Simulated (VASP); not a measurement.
The cell holds one TiSe2 (1T layered) monolayer, with vacuum along c.

Here is the system:

```xyz
3
Lattice="3.5395 0.0000 0.0000 -1.7698 3.0653 0.0000 0.0000 0.0000 21.1674" Properties=species:S:1:pos:R:3 pbc="T T T"
Se     1.7698     1.0218     9.0327
Se     0.0000     2.0435    12.1346
Ti     0.0000     0.0000    10.5837
```

These are PBE GGA, VASP's PBE PAW potentials (set 64) (plane waves; VASP) values and carry that method's errors. Run with 400 eV cut-off, 18×18×1 Γ-centred mesh, first-order Methfessel-Paxton smearing of 0.10 eV, potentials Se Ti_sv.

Question: Predict its energy to cut it from the bulk, per area, work function, band gap (on the k-mesh).

Answer: 
| Item | Result |
|---|---|
| energy to cut it from the bulk, per area | 0.9 meV/Å² |
| work function | 5.31 eV |
| band gap (on the k-mesh) | none (metal, semimetal or under 0.01 eV) |

PBE lacks the dispersion forces that hold the layers together, so its energy to cut the sheet from the bulk is far too low. A difference this small is also numerically rough: read it as close to zero, not as an exact figure. The sheet is the undistorted 1×1 cell, which can't show the charge-density wave that TiSe2 forms at low temperature.
